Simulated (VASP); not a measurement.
HgSe (zinc blende) relaxed at rising pressure, in one space group throughout; other phases were not tried. The pressures are those reached. These are PBEsol GGA, VASP's PBE PAW potentials (set 64) (plane waves; VASP) values and carry that method's errors.

| P (GPa) | V (Å³/atom) | k-mesh |
|---|---|---|
| 0.03 | 28.982 | 10×10×10 |
| 4.97 | 26.798 | 11×11×11 |
| 9.93 | 25.301 | 11×11×11 |
| 19.89 | 23.246 | 11×11×11 |
| 29.90 | 21.832 | 11×11×11 |

A change of mesh leaves a small step in the series.

Fit an equation of state and predict the volume at 45.00 GPa.

Least squares on the third-order Birch-Murnaghan form, P = (3B0/2)(y⁷ − y⁵)[1 + (3/4)(B′ − 4)(y² − 1)] with y = (V0/V)^(1/3), gives V0 = 28.998 Å³/atom, B0 = 52 GPa and B′ = 5.0, and so 20.311 Å³/atom. The run gave 20.302 Å³/atom, -0.0 % from the fit.

Pressures at which the relaxation failed are left out.

The compound is HgSe in the zinc blende structure.
